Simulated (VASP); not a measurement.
# RbCrCl3 (Pm-3m) in VASP: single point with PBE

Aim: the single point of RbCrCl3 with PBE.

Program: VASP 6.6.1. These are calculated values, not measurements. Logs are shortened: lines on timing, memory, paths and dates and some standing lists are left out, and cuts for length are marked.

## Step 1: The cell of the first run

Symmetry: Pm-3m, No. 221, cubic system. Conventional cell: a = 5.014 Å, b = 5.014 Å, c = 5.014 Å, α = 90.00°, β = 90.00°, γ = 90.00°. Rb (site symmetry m-3m) has 12 Cl at 3.55 Å as nearest neighbours. Cr (site symmetry m-3m) has 6 Cl at 2.51 Å as nearest neighbours. Around Cl (site symmetry 4/mmm) lie 2 Cr at 2.51 Å.

The cell was built by a generator and needn't be a form met in nature.

## Step 2: Single point, PBE, collinear spin, typed start (species swapped into the CsSnCl3 type (Pm-3m, No. 221))

INCAR reads:

```
PREC = Accurate
ENCUT = 520
EDIFF = 1E-7
ISMEAR = 0
SIGMA = 0.1
LREAL = False
LASPH = True
NELM = 150
ALGO = Fast
ISIF = 2
LWAVE = False
LCHARG = True
ISPIN = 2
MAGMOM = 0 3.95 0 0 0
LORBIT = 11
LMAXMIX = 4
GGA = PE
LELF = True
LVHAR = True
NBANDS = 33
```

KPOINTS reads:

```
regular mesh
0
Gamma
  8 8 8
```

POSCAR reads:

```
RbCrCl3
1.0
    5.0138136407      0.0000000000      0.0000000000
    0.0000000000      5.0138136407      0.0000000000
    0.0000000000      0.0000000000      5.0138136407
Rb Cr Cl
1 1 3
Direct
    0.0000000000      0.0000000000      0.0000000000
    0.5000000000      0.5000000000      0.5000000000
    0.5000000000      0.5000000000      0.0000000000
    0.0000000000      0.5000000000      0.5000000000
    0.5000000000      0.0000000000      0.5000000000
```

Potentials or basis: VASP PAW PBE potentials, release 64 (Rb_sv, Cr_pv, Cl).

Command:

```
$ cat potpaw_PBE.64/Rb_sv/POTCAR potpaw_PBE.64/Cr_pv/POTCAR potpaw_PBE.64/Cl/POTCAR > POTCAR
$ mpirun -np 1 vasp_std > vasp.out
```

OUTCAR:

```text
PREC = Accurate
   ENCUT = 520
   EDIFF = 1E-7
   ISMEAR = 0
   LREAL = False
   LASPH = True
   NELM = 150
   ISIF = 2
   ISPIN = 2
   LORBIT = 11
   GGA = PE

 ion  position               nearest neighbor table
   1  0.000  0.000  0.000-   3 3.55   4 3.55   5 3.55   4 3.55   5 3.55   3 3.55   4 3.55   4 3.55
                             3 3.55   5 3.55   5 3.55   3 3.55   2 4.34   2 4.34   2 4.34   2 4.34
   2  0.500  0.500  0.500-   3 2.51   4 2.51   5 2.51   3 2.51   5 2.51   4 2.51   1 4.34   1 4.34
                             1 4.34   1 4.34   1 4.34   1 4.34   1 4.34   1 4.34
   3  0.500  0.500  0.000-   2 2.51   2 2.51   1 3.55   1 3.55   1 3.55   1 3.55
   4  0.000  0.500  0.500-   2 2.51   2 2.51   1 3.55   1 3.55   1 3.55   1 3.55
   5  0.500  0.000  0.500-   2 2.51   2 2.51   1 3.55   1 3.55   1 3.55   1 3.55

  LATTYP: Found a simple cubic cell.
 ALAT       =     5.0138136407

  Lattice vectors:

 A1 = (   5.0138136407,   0.0000000000,   0.0000000000)
 A2 = (   0.0000000000,   5.0138136407,   0.0000000000)
 A3 = (   0.0000000000,   0.0000000000,   5.0138136407)

Analysis of symmetry for initial positions (statically):
=====================================================================
 Subroutine PRICEL returns:
 Original cell was already a primitive cell.

 Routine SETGRP: Setting up the symmetry group for a
 simple cubic supercell.

 Subroutine GETGRP returns: Found 48 space group operations
 (whereof 48 operations were pure point group operations)
 out of a pool of 48 trial point group operations.

The static configuration has the point symmetry O_h .

Analysis of symmetry for dynamics (positions and initial velocities):
=====================================================================
 Subroutine PRICEL returns:
 Original cell was already a primitive cell.

 Routine SETGRP: Setting up the symmetry group for a
 simple cubic supercell.

 Subroutine GETGRP returns: Found 48 space group operations
 (whereof 48 operations were pure point group operations)
 out of a pool of 48 trial point group operations.

The dynamic configuration has the point symmetry O_h .

Analysis of structural, dynamic, and magnetic symmetry:
=====================================================================
 Subroutine PRICEL returns:
 Original cell was already a primitive cell.

 Routine SETGRP: Setting up the symmetry group for a
 simple cubic supercell.

 Subroutine GETGRP returns: Found 48 space group operations
[... 140 lines left out ...]
 spin polarized calculation
 RMM-DIIS sequential band-by-band and
 Gauss-broadening in eV      SIGMA  =   0.10
  energy-cutoff  :      520.00
  volume of cell :      126.04
 maximum number of plane-waves:      3448
 NGX is ok and might be reduce to    40
   NGX = 19   NGY = 19   NGZ = 19

 number of electron      41.9999991 magnetization       3.9999998

 Free energy of the ion-electron system (eV)
  ---------------------------------------------------
  ext. energy  EPLUGINS =         0.00000000
  ---------------------------------------------------
  free energy    TOTEN  =       -22.92526102 eV

  energy without entropy =      -22.92112332  energy(sigma->0) =      -22.92319217

 E-fermi :   2.9942     XC(G=0):  -8.7108

 val. band max:        2.9380456232   @ k =   0.3750   0.1250   0.0000
 cond. band min:       3.0073353569   @ k =   0.5000   0.1250   0.0000
 fundamental gap:      0.0692897337
 Fermi energy:         2.9941550020

 spin component 1

 k-point     1 :       0.0000    0.0000    0.0000
  band No.  band energies     occupation
      1     -41.3747      1.00000
      2     -41.3747      1.00000
      3     -41.3747      1.00000
      4     -23.7475      1.00000
      5     -13.2262      1.00000
      6     -12.4725      1.00000
[... 853 lines left out ...]
     32      10.6004      0.00000
     33      10.8584      0.00000

 [... further k-points ...]

 spin component 2

 k-point     1 :       0.0000    0.0000    0.0000
  band No.  band energies     occupation
      1     -37.6410      1.00000
      2     -37.6410      1.00000
      3     -37.6410      1.00000
      4     -23.7467      1.00000
      5     -13.1816      1.00000
      6     -12.4549      1.00000
[... 853 lines left out ...]
     32      10.7495      0.00000
     33      11.1194      0.00000

 [... further k-points ...]

------------------------ aborting loop because EDIFF is reached ----------------------------------------

  FORCE on cell =-STRESS in cart. coord.  units (eV):
  Direction    XX          YY          ZZ          XY          YZ          ZX
  --------------------------------------------------------------------------------------
  -------------------------------------------------------------------------------------
  Total       -0.0333656     -0.0333656     -0.0333656     -0.0000000     -0.0000000      0.0000000
  in kB       -0.4241360     -0.4241360     -0.4241360     -0.0000000     -0.0000000      0.0000000
  external PRESSURE =      -0.4241360 kB  Pullay stress =       0.0000000 kB

 VOLUME and BASIS-vectors are now :
 -----------------------------------------------------------------------------
  energy-cutoff  :      520.00
  volume of cell :      126.04
      direct lattice vectors                 reciprocal lattice vectors
     5.013813641  0.000000000  0.000000000     0.199448977  0.000000000  0.000000000
     0.000000000  5.013813641  0.000000000     0.000000000  0.199448977  0.000000000
     0.000000000  0.000000000  5.013813641     0.000000000  0.000000000  0.199448977

 POSITION                                       TOTAL-FORCE (eV/Angst)
 -----------------------------------------------------------------------------------
      0.00000      0.00000      0.00000         0.000000      0.000000      0.000000
      2.50691      2.50691      2.50691         0.000000      0.000000      0.000000
      2.50691      2.50691      0.00000         0.000000      0.000000      0.000000
      0.00000      2.50691      2.50691         0.000000      0.000000      0.000000
      2.50691      0.00000      2.50691         0.000000      0.000000      0.000000
 -----------------------------------------------------------------------------------
    total drift:                                0.000000      0.000000     -0.000000

  FREE ENERGIE OF THE ION-ELECTRON SYSTEM (eV)
  ---------------------------------------------------
  free  energy   TOTEN  =       -22.9252610217 eV

  energy  without entropy=      -22.9211233231  energy(sigma->0) =      -22.92319217

 total charge

# of ion       s       p       d       tot
------------------------------------------
    1        1.935   5.354   0.016   7.305
    2        0.181   6.142   4.099  10.423
    3        1.594   3.551   0.000   5.145
    4        1.594   3.551   0.000   5.145
    5        1.594   3.551   0.000   5.145
--------------------------------------------------
tot          6.897  22.150   4.115  33.162

 magnetization (x)

# of ion       s       p       d       tot
------------------------------------------
    1        0.000   0.000   0.000   0.001
    2        0.037   0.024   3.617   3.677
    3        0.004  -0.014   0.000  -0.010
    4        0.004  -0.014   0.000  -0.010
    5        0.004  -0.014   0.000  -0.010
--------------------------------------------------
tot          0.050  -0.018   3.617   3.649
```

OSZICAR:

```text
N       E                     dE             d eps       ncg     rms          rms(c)
DAV:   1     0.344532119534E+03    0.34453E+03   -0.20173E+04  4812   0.116E+03
DAV:   2     0.293908594859E+01   -0.34159E+03   -0.32615E+03  5660   0.284E+02
DAV:   3    -0.231523564945E+02   -0.26091E+02   -0.25901E+02  5699   0.839E+01
[... 10 lines left out ...]
RMM:  14    -0.229252546607E+02   -0.14054E-04   -0.93457E-05  6546   0.479E-02    0.846E-03
RMM:  15    -0.229252593743E+02   -0.47136E-05   -0.34538E-05  7688   0.232E-02    0.409E-03
RMM:  16    -0.229252602883E+02   -0.91396E-06   -0.92797E-06  7760   0.108E-02    0.198E-03
RMM:  17    -0.229252607770E+02   -0.48866E-06   -0.34202E-06  7179   0.573E-03    0.909E-04
RMM:  18    -0.229252609618E+02   -0.18483E-06   -0.11485E-06  6050   0.313E-03    0.385E-04
RMM:  19    -0.229252610217E+02   -0.59914E-07   -0.46156E-07  5045   0.197E-03
   1 F= -.22925261E+02 E0= -.22923192E+02  d E =-.413770E-02  mag=     4.0000
```

stdout:

```text
POSCAR found type information on POSCAR RbCrCl
 POSCAR found :  3 types and       5 ions
 scaLAPACK will be used
 LDA part: xc-table for (Slater+PW92), standard interpolation
 POSCAR, INCAR and KPOINTS ok, starting setup
 FFT: planning ... GRIDC
 FFT: planning ... GRID_SOFT
 FFT: planning ... GRID
 WAVECAR not read
 entering main loop
WARNING in EDDRMM: call to ZHEGV failed, returncode =   8  4     26
WARNING in EDDRMM: call to ZHEGV failed, returncode =   6  3     31
 num prob WARNING in EDDRMM: call to ZHEGV failed, returncode =   8  4     26
 num prob  num prob WARNING in EDDRMM: call to ZHEGV failed, returncode =   6  3     22
```

It took 2.6 min on 1 thread of Intel Xeon 6975P-C (Granite Rapids), shared host; peak memory 0.43 GiB.

Results:

| Property | Result |
| --- | --- |
| Free energy | -22.9253 eV |
| Pressure | 0.0 GPa |
| Band gap on the k mesh | none (metal or under the smearing width) |
| Net moment | 4.00 μB per cell |
| Site moments | Rb +0.00; Cr +3.68; Cl -0.01 μB |
| Valence electrons inside the program's atomic spheres | Rb 7.30; Cr 10.42; Cl 5.14 |

Levels at points of the mesh, in eV from the Fermi level:
Spin up:
```tsv
k point	band 21	band 22	band 23	band 24	band 25	band 26
(0.00, 0.00, 0.00)	-1.73	-1.73	-0.97	-0.97	2.20	3.37
(0.50, 0.00, 0.00)	-1.02	-1.02	-0.97	-0.19	5.00	5.10
(0.50, 0.50, 0.00)	-1.03	-0.86	-0.68	1.39	6.10	6.10
(0.50, 0.50, 0.50)	-0.82	-0.82	1.39	1.39	4.48	4.48
```
Spin down:
| k point | band 17 | band 18 | band 19 | band 20 | band 21 | band 22 |
| --- | --- | --- | --- | --- | --- | --- |
| (0.00, 0.00, 0.00) | -2.96 | -2.96 | -2.96 | 1.50 | 1.50 | 1.50 |
| (0.50, 0.00, 0.00) | -3.54 | -3.16 | -3.16 | 1.57 | 1.85 | 2.31 |
| (0.50, 0.50, 0.00) | -3.64 | -3.64 | -2.60 | 2.03 | 2.33 | 2.33 |
| (0.50, 0.50, 0.50) | -2.58 | -2.58 | -2.58 | 2.70 | 2.70 | 2.70 |

Caveat: a cell with one magnetic atom can't hold antiferromagnetic order, which such compounds often take; semilocal functionals often make such compounds metallic where correlation or magnetic order opens a gap, which also shifts bond lengths.
